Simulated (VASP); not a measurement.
Data:

```
CELL_PARAMETERS angstrom
      2.86280     0.00000     0.00000
      0.00000     2.86280     0.00000
      0.00000     0.00000     2.86280
ATOMIC_POSITIONS crystal
  Al 0.50000 0.50000 0.50000
  Ni 0.00000 0.00000 0.00000
```

All values below come from PBEsol GGA, VASP's PBE PAW potentials (set 64) (plane waves; VASP). Run with 480 eV cut-off, 16×16×16 Γ-centred mesh, first-order Methfessel-Paxton smearing of 0.10 eV, potentials Al Ni.

Each row applies one change to this cell, which was relaxed at other settings and keeps the small stress of the first row; at a fixed cut-off the stress holds a Pulay part, so it need not integrate to ΔE exactly. Stress is in GPa, positive when the cell is compressed.

```csv
change,ΔE (meV/atom),σxx,σyy,σzz,"largest shear component, with its sign (GPa)",largest force (eV/Å)
none,0.0,0.00,0.00,0.00,0.00,0.000
biaxial strain of +0.5 % in the xy plane,0.7,-1.85,-1.85,-1.37,0.00,0.000
biaxial strain of -0.5 % in the xy plane,0.7,1.93,1.93,1.45,0.00,0.000
biaxial strain of +1.0 % in the xy plane,2.6,-3.61,-3.61,-2.65,0.00,0.000
biaxial strain of -1.0 % in the xy plane,2.9,3.94,3.94,2.98,0.00,0.000
biaxial strain of +1.5 % in the xy plane,5.9,-5.27,-5.27,-3.86,0.00,0.000
biaxial strain of -1.5 % in the xy plane,(withheld),(withheld),(withheld),(withheld),(withheld),(withheld)
biaxial strain of +2.0 % in the xy plane,(withheld),(withheld),(withheld),(withheld),(withheld),(withheld)
biaxial strain of -2.0 % in the xy plane,11.6,8.30,8.30,6.33,0.00,0.000
biaxial strain of +2.5 % in the xy plane,16.0,-8.35,-8.35,-6.12,0.00,0.000
biaxial strain of -2.5 % in the xy plane,18.4,10.64,10.64,8.13,0.00,0.000
biaxial strain of +3.0 % in the xy plane,22.8,-9.77,-9.77,-7.17,0.00,0.000
biaxial strain of -3.0 % in the xy plane,26.9,13.09,13.09,10.04,0.00,0.000
```

Problem. What belongs in the gaps?

Solution. 
- biaxial strain of +2.0 % in the xy plane, ΔE (meV/atom): 10.4
- biaxial strain of +2.0 % in the xy plane, σxx: -6.85
- biaxial strain of +2.0 % in the xy plane, σyy: -6.85
- biaxial strain of +2.0 % in the xy plane, σzz: -5.02
- biaxial strain of +2.0 % in the xy plane, largest shear component, with its sign (GPa): 0.00
- biaxial strain of +2.0 % in the xy plane, largest force (eV/Å): 0.000
- biaxial strain of -1.5 % in the xy plane, ΔE (meV/atom): 6.5
- biaxial strain of -1.5 % in the xy plane, σxx: 6.07
- biaxial strain of -1.5 % in the xy plane, σyy: 6.07
- biaxial strain of -1.5 % in the xy plane, σzz: 4.62
- biaxial strain of -1.5 % in the xy plane, largest shear component, with its sign (GPa): 0.00
- biaxial strain of -1.5 % in the xy plane, largest force (eV/Å): 0.000

Failed runs are left out, and for metals the shear rows, which the mesh's noise covers.

The compound is NiAl in the CsCl type structure. The run is not spin-polarised, so no magnetic state was tried. The electron count is odd and the run is not spin-polarised, which forces a metal.
